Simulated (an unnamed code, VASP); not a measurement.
# Pd12S (Pd(111)): VASP beside the unnamed code, part 2 of 2

Wanted: the spread between two codes on one cell, functional and k mesh.  The cell is taken from a series of runs on this material, whose earlier steps may have relaxed or scaled it; both programs get it as it stands.

VASP 6.6.1 and the unnamed code.

So far: The structure; VASP: single point, PBEsol.

### 3. The unnamed code: single point, PBEsol

Level of this step: the unnamed code beside VASP: Kohn-Sham DFT, plane waves, PBEsol (unnamed code).

The unnamed code runs on its default PAW (the set named soft_2) files.

The same cell, functional, mesh and smearing now go to the unnamed code, which takes its cutoff from its data sets.

Contents of input.yaml:

```yaml
crystal:
  lattice:
    - [5.4754143377, 0.0, 0.0]
    - [2.7377071689, 4.7418479127, 0.0]
    - [0.0, 0.0, 19.4706570859]
  atoms:
    - { symbol: Pd, position: [0.16666667, 0.16666667, 0.38519501] }
    - { symbol: Pd, position: [0.66666667, 0.16666667, 0.38519501] }
    - { symbol: Pd, position: [0.16666667, 0.66666667, 0.38519501] }
    - { symbol: Pd, position: [0.66666667, 0.66666667, 0.38519501] }
    - { symbol: Pd, position: [0.8327419888, 0.3345160125, 0.5010541205] }
    - { symbol: Pd, position: [0.33333333, 0.33333333, 0.4991026542] }
    - { symbol: Pd, position: [0.8327419888, 0.8327419888, 0.5010541205] }
    - { symbol: Pd, position: [0.3345160125, 0.8327419888, 0.5010541205] }
    - { symbol: Pd, position: [0.0, 0.0, 0.6126547035] }
    - { symbol: Pd, position: [0.5022478914, 0.9955042172, 0.6173826588] }
    - { symbol: Pd, position: [0.9955042172, 0.5022478914, 0.6173826588] }
    - { symbol: Pd, position: [0.5022478914, 0.5022478914, 0.6173826588] }
    - { symbol: S, position: [0.33333333, 0.33333333, 0.6969138363] }
hamiltonian:
  xc: pbesol
  pseudopotentials: { kind: paw }
kpoints:
  mp_grid: { grid: [6, 6, 1] }
scf:
  occupations: { method: methfessel_paxton, width: 0.15 }
  n_extra_bands: 7
efield:
  axis: 3
  dipole_correction: true
  ramp_width: 0.04
output:
  forces: true
  eigenvalues: true
```

Run with:

```bash
dft run input.yaml --threads 4 --pin off --max-ram 9216MiB --backend cpu --events-out ev --progress --plain --runs-dir out
```

Numbers of over 12 decimals in the logs are rounded to 6 here.

The program printed:

```text
scf.n_extra_bands = 7 over 111 filled bands (N_el = 222.0): the run solves 118 bands
Engine: dft, aarch64-unknown-linux-gnu
Pseudopotentials: kind: paw
Pseudopotential: Pd, paw, valence charge 18, recommended cutoff 420 eV (normal), Pd.paw
Pseudopotential: S, paw, valence charge 6, recommended cutoff 420 eV (normal), S.paw
Functional definition: PBEsol
  exchange = pbesol_x
  correlation = pbesol_c
Crystal: 13 atoms, lattice volume = 505.528 Å³
Basis set: ecut = 420 eV, 9851 PW (Γ), exchange–correlation on 80×80×270 points (8 copies of the dense FFT grid, shifted against one another)
Bands: 118, of which v1, the nominal top of the filled ones, is band 111 counted from 1 (110 counted from 0)
Symmetry: 6 space group operations
Space group: P3m1 (ITA 156), of the structure as read, at distance tolerance 8.0e-5 Å
k-points: 7 of 36 (time reversal used)
Non-local potential: Pd, projectors of the file, l = 0: 2, l = 1: 2, l = 2: 2, l = 3: 1
Non-local potential: S, projectors of the file, l = 0: 2, l = 1: 2, l = 2: 2
PAW form: soft (Blöchl's): semilocal exchange-correlation on the pseudo side does not see the compensation charge
PAW frozen core: Pd, regenerated for the run's functional, and the local potential with it (the file was generated under x = pbe(κ = 0.804, μ = 0.219515), c = pbe(β = 0.066725))
PAW frozen core: S, regenerated for the run's functional, and the local potential with it (the file was generated under x = pbe(κ = 0.804, μ = 0.219515), c = pbe(β = 0.066725))
PAW one-centre angular grid: Pd, 590 points (default); XC on 64 Gauss nodes
PAW one-centre angular grid: S, 110 points (default); XC on 64 Gauss nodes
Initial density: superposition of atomic densities (neutral atoms: chi_scale 0, normalization atom), corrected by the library's trained network
Initial wavefunctions: pseudopotential atomic-orbital guess
Functional: x = pbesol(κ = 0.804, μ = 0.123457), c = pbesol(β = 0.046)
SCF iter   1: F=—  HF=-83761.299355 eV  |F-HF|=—  |Δ(HF+E_count)|=         —  Δρ=1.19e-2  dr2=1.52e0  ethr=1.77e-3  p=0.028 e·Å  D=1.01e-2 V/Å  ΔV_dip=-0.20 eV  dr2_dipole=2.08e-3  V_vac-E_F(+/−)=4.91/5.11 eV  ⟨swp⟩=7.0  Hψ=3537  notcnv=0
efield: sawtooth ramp at fractional position 0.0211 (placed from the atoms, in the widest stretch of the axis that holds none; the zero of the levels goes with the place), width 0.0400; the density the first Hamiltonian is built on has a dipole p = 0.028 e·Å; the dipole correction subtracts the counter field D = 1.01e-2 V/Å, which shifts the + side's vacuum level by -0.20 eV against the − side's; the planar-averaged density in the ramp window peaks in size at 1.1e-4 e/Å³
preconditioner: auto → LDOS  [metal: Δε(μ)=0.022 eV  Ē_g=3.636 eV  σ=0.150 eV  W_gap=0.12  n_scr=110 (ndim 8)  ℏωp=18.5 eV  f_vac=0.569  D(μ)=24.74/eV (n_scr^D=240)  β→1.0]
SCF iter   2: F=—  HF=-83761.250669 eV  |F-HF|=—  |Δ(HF+E_count)|=   4.87e-2  S|Δr|=    0.00e0  Δρ=1.01e-2  dr2=5.32e-1  ethr=6.85e-4  p=0.027 e·Å  D=9.59e-3 V/Å  ΔV_dip=-0.19 eV  dr2_dipole=1.22e-2  V_vac-E_F(+/−)=5.25/5.44 eV  ⟨swp⟩=2.0  Hψ=1515  notcnv=0
SCF iter   3: F=—  HF=-83761.167595 eV  |F-HF|=—  |Δ(HF+E_count)|=   8.31e-2  S|Δr|=    0.00e0  Δρ=4.04e-3  dr2=2.18e-1  ethr=2.40e-4  p=0.021 e·Å  D=7.57e-3 V/Å  ΔV_dip=-0.15 eV  dr2_dipole=7.07e-4  V_vac-E_F(+/−)=5.21/5.35 eV  ⟨swp⟩=2.0  Hψ=1307  notcnv=0
SCF iter   4: F=—  HF=-83761.162880 eV  |F-HF|=—  |Δ(HF+E_count)|=   4.72e-3  S|Δr|=    0.00e0  Δρ=2.10e-3  dr2=7.76e-2  ethr=9.81e-5  p=0.018 e·Å  D=6.47e-3 V/Å  ΔV_dip=-0.13 eV  dr2_dipole=1.87e-3  V_vac-E_F(+/−)=5.27/5.39 eV  ⟨swp⟩=2.3  Hψ=1096  notcnv=0
SCF iter   5: F=—  HF=-83761.156964 eV  |F-HF|=—  |Δ(HF+E_count)|=   5.92e-3  S|Δr|=    0.00e0  Δρ=8.91e-4  dr2=8.30e-3  ethr=3.50e-5  p=0.019 e·Å  D=6.71e-3 V/Å  ΔV_dip=-0.13 eV  dr2_dipole=9.57e-4  V_vac-E_F(+/−)=5.31/5.45 eV  ⟨swp⟩=2.0  Hψ=1219  notcnv=0
SCF iter   6: F=—  HF=-83761.157214 eV  |F-HF|=—  |Δ(HF+E_count)|=   2.50e-4  S|Δr|=    0.00e0  Δρ=3.28e-4  dr2=1.28e-3  ethr=3.74e-6  p=0.019 e·Å  D=6.97e-3 V/Å  ΔV_dip=-0.14 eV  dr2_dipole=1.96e-4  V_vac-E_F(+/−)=5.30/5.44 eV  ⟨swp⟩=2.0  Hψ=1050  notcnv=0
SCF iter   7: F=—  HF=-83761.157265 eV  |F-HF|=—  |Δ(HF+E_count)|=   5.11e-5  S|Δr|=    0.00e0  Δρ=1.36e-4  dr2=1.91e-4  ethr=5.79e-7  p=0.021 e·Å  D=7.35e-3 V/Å  ΔV_dip=-0.14 eV  dr2_dipole=1.80e-5  V_vac-E_F(+/−)=5.29/5.43 eV  ⟨swp⟩=1.9  Hψ=1170  notcnv=0
SCF iter   8: F=—  HF=-83761.157283 eV  |F-HF|=—  |Δ(HF+E_count)|=   1.73e-5  S|Δr|=    0.00e0  Δρ=8.35e-5  dr2=6.27e-5  ethr=8.62e-8  p=0.021 e·Å  D=7.52e-3 V/Å  ΔV_dip=-0.15 eV  dr2_dipole=2.04e-7  V_vac-E_F(+/−)=5.29/5.43 eV  ⟨swp⟩=2.1  Hψ=1063  notcnv=0
SCF iter   9: F=—  HF=-83761.157834 eV  |F-HF|=—  |Δ(HF+E_count)|=   5.51e-4  S|Δr|=    0.00e0  Δρ=5.07e-5  dr2=2.34e-5  ethr=2.83e-8  p=0.021 e·Å  D=7.55e-3 V/Å  ΔV_dip=-0.15 eV  dr2_dipole=4.31e-8  V_vac-E_F(+/−)=5.28/5.43 eV  ⟨swp⟩=1.7  Hψ=876  notcnv=0
SCF iter  10: F=—  HF=-83761.157836 eV  |F-HF|=—  |Δ(HF+E_count)|=   2.57e-6  S|Δr|=    0.00e0  Δρ=2.27e-5  dr2=5.16e-6  ethr=1.05e-8  p=0.021 e·Å  D=7.54e-3 V/Å  ΔV_dip=-0.15 eV  dr2_dipole=1.16e-7  V_vac-E_F(+/−)=5.28/5.43 eV  ⟨swp⟩=1.9  Hψ=914  notcnv=0
SCF iter  11: F=—  HF=-83761.157837 eV  |F-HF|=—  |Δ(HF+E_count)|=   1.21e-6  S|Δr|=    0.00e0  Δρ=9.00e-6  dr2=6.71e-7  ethr=2.32e-9  p=0.021 e·Å  D=7.52e-3 V/Å  ΔV_dip=-0.15 eV  dr2_dipole=2.16e-9  V_vac-E_F(+/−)=5.28/5.43 eV  ⟨swp⟩=2.1  Hψ=1188  notcnv=0
SCF iter  12: F=—  HF=-83761.157838 eV  |F-HF|=—  |Δ(HF+E_count)|=   1.61e-7  S|Δr|=    0.00e0  Δρ=5.06e-6  dr2=2.86e-7  ethr=3.02e-10  p=0.021 e·Å  D=7.52e-3 V/Å  ΔV_dip=-0.15 eV  dr2_dipole=6.36e-9  V_vac-E_F(+/−)=5.28/5.43 eV  ⟨swp⟩=2.1  Hψ=1270  notcnv=0
SCF iter  13: F=-83761.157838 eV  HF=-83761.157838 eV  |F-HF|=3.22e-8  |Δ(HF+E_count)|=   3.99e-8  S|Δr|=    0.00e0  Δρ=3.10e-6  dr2=9.52e-8  ethr=4.50e-11  p=0.021 e·Å  D=7.52e-3 V/Å  ΔV_dip=-0.15 eV  dr2_dipole=2.97e-9  V_vac-E_F(+/−)=5.28/5.43 eV  ⟨swp⟩=4.0  Hψ=3612  notcnv=0
SCF 1 converged in 13 iterations: F = -83761.157838 eV  dr2 = 9.52e-8
  greatest PAW one-centre occupation: 0.999 electrons in one spin orbital (limit 2), on the Pd atom at site 8 (counted from 0), in its partial waves of l = 0
SCF converged after 13 iterations
Stability not checked: this state was not tested for a lower state beside it, because cold or Methfessel-Paxton smearing, or corrected tetrahedra, fill the levels in a way that the test cannot read (fill_not_monotonic; see scf.lower_state_search)
Free energy (F): -83761.157838 eV
Harris-Foulkes:  -83761.157838 eV  (|F-HF|=3.22e-8)
Internal energy: -83761.147123 eV  (E = F + TS)
E sigma→0 (E₀):  -83761.155159 eV
Entropy (-TS):   -0.010714 eV (-0.824 meV/atom)
Fermi energy:    3.873595 eV
Dipole field:    D = 0.007571 V/Å  (p = 0.021151 e·Å, saw-weighted, corrected)
Work function:   Φ+ = 5.2827 eV   Φ− = 5.4301 eV
Levels:          The Fermi level and band energies are counted from a zero that moves with the ramp; work functions are not
--- Per-component energies (eV) ---
  E_band       = -5078.984697
  E_kinetic    = 6266.457346
  E_local      = -259748.407889  (includes V_loc(G=0)·N_el)
  E_nonlocal   = 2662.612514
  E_hartree    = 126157.836705
  E_xc         = -2101.950501
  E_vxc        = -2612.758317  (∫ρ·V_xc dr)
  E_paw        = -44804.264904  (= ΣΔE_a)
  E_vpaw       = -3963.704594  (= ΣTr[D̂ρ^β])
  E_aug_tail   = 0.002690  (compensation charges beyond the density's cutoff)
  E_efield     = 0.000080  (sawtooth field / dipole correction)
  E_vefield    = 1.148707  (∫n·V_field dr)
  E_ewald      = 87802.874596
  E_core_change = 3.692238  (= ΣΔE_core)
  E_smearing   = -0.010714  (= −TS)
  E_closure    = 0.000000  (closes the sum)
  Σ components = -83761.157838   (vs F -83761.157838, Δ=0.00e0)
--- Forces (eV/Å), atoms counted from 1 ---
  atom   1  Pd    -0.00337055    -0.00194599    -0.10501709
  atom   2  Pd     0.00337055    -0.00194599    -0.10501709
  atom   3  Pd     0.00000000     0.00389197    -0.10501709
  atom   4  Pd     0.00000000     0.00000000     0.14763334
  atom   5  Pd     0.00000000     0.00351147     0.00926173
  atom   6  Pd     0.00000000     0.00000000     0.04721127
  atom   7  Pd    -0.00304102    -0.00175573     0.00926173
  atom   8  Pd     0.00304102    -0.00175573     0.00926173
  atom   9  Pd     0.00000000    -0.00000000     0.03783366
  atom  10  Pd    -0.00000000    -0.00814834     0.02582385
  atom  11  Pd    -0.00705667     0.00407417     0.02582385
  atom  12  Pd     0.00705667     0.00407417     0.02582385
  atom  13  S      0.00000000    -0.00000000    -0.02293784
  max |Σ_I F_I| component: 5.41e-5 eV/Å
--- Band table (eV; the first three rows and the last of 7) ---
  k-point 0: bands = [... 107 lower, 4.0422, 4.0422, 4.2424, 4.2424, 4.2812, 4.2812, 4.2933, 4.3679, ... 3 higher]
  k-point 1: bands = [... 107 lower, 3.8600, 3.8672, 3.9185, 3.9361, 4.0568, 4.0706, 4.3205, 4.7516, ... 3 higher]
  k-point 2: bands = [... 107 lower, 3.5162, 3.7314, 3.7422, 3.7850, 3.9078, 4.0025, 4.2810, 4.3467, ... 3 higher]
  k-point 6: bands = [... 107 lower, 3.5636, 3.6112, 3.6121, 3.6178, 3.6869, 3.7051, 3.8749, 3.9129, ... 3 higher]
```

The job ended after 15 s (4 threads of Arm Neoverse V1, shared host; peak memory 1.5 GiB).

In the SCF lines HF is the Harris–Foulkes energy and dr2 the Hartree energy of the density residual, in eV; the loop may stop once dr2 is under the threshold and the program's other checks hold. Hψ counts applications of the Hamiltonian.

### 4. Differences

Known differences besides the PAW data sets themselves: the data sets hold 222 valence electrons in the unnamed code (default PAW (the set named soft_2) files) and 126 in VASP; the cutoff is 420 eV in the unnamed code and 400 eV in VASP; the unnamed code makes its cores anew for this functional, VASP keeps those of its PBE data sets. Total energies have different zeros and are not compared.

Both answers:

```csv
quantity,unnamed code,VASP,difference
"work function, lower of the two faces (eV)",5.28,5.27,+0.01
"work function, higher of the two faces (eV)",5.43,5.43,0.00
```

Forces on 10 of the 13 atoms, picked by the larger force of the two programs (eV/Å; atoms numbered as in POSCAR):

| atom | unnamed code x, y, z | VASP x, y, z |
| --- | --- | --- |
| Pd1 | -0.003, -0.002, -0.105 | -0.001, -0.001, -0.090 |
| Pd2 | 0.003, -0.002, -0.105 | 0.001, -0.001, -0.090 |
| Pd3 | 0.000, 0.004, -0.105 | 0.000, 0.002, -0.090 |
| Pd4 | 0.000, 0.000, 0.148 | 0.000, 0.000, 0.163 |
| Pd6 | 0.000, 0.000, 0.047 | 0.000, 0.000, 0.039 |
| Pd9 | 0.000, 0.000, 0.038 | 0.000, 0.000, 0.017 |
| Pd10 | 0.000, -0.008, 0.026 | 0.000, -0.022, 0.002 |
| Pd11 | -0.007, 0.004, 0.026 | -0.019, 0.011, 0.002 |
| Pd12 | 0.007, 0.004, 0.026 | 0.019, 0.011, 0.002 |
| S13 | 0.000, 0.000, -0.023 | 0.000, 0.000, 0.015 |

The forces differ by 12 meV/Å r.m.s., which is 30.8 % of the r.m.s. force of 0.04 eV/Å (both taken over all components).

### 5. What moves the difference

How far does this hang on the set-up? Further runs change one program's set-up at a time, as the table lists.

```
                                                             run  r.m.s. force difference (meV/Å)
                                                        as above                               12
VASP with the data sets Pd_sv_GW and S_GW and a cutoff of 570 eV                              9.2
       VASP with the data sets Pd and S_h and a cutoff of 650 eV                               18
```

### 6. Results

```json
{"r.m.s. force difference (single point, PBEsol)": "12 meV/Å"}
```

The r.m.s. force difference is 12 meV/Å (single point, PBEsol), at about the 12 meV/Å picked in this series as the mark of a large difference. For single point, PBEsol: no further run halves the r.m.s. force difference. Differences of this kind measure data sets and numerical settings, not the functional's error against experiment.

[Lines on the potential files, build, host, timing and source positions are cut from VASP's logs without a mark.]

[Logs are printed without paths, hosts, clocks, repeated set-up lines and the standing remarks that a program may print on its own settings, such as how far it seeks lower states.]

[Hosts, paths, dates, database ids (printed as entryN), source tags and the programs' standing remarks are cut or masked in the printed files.]
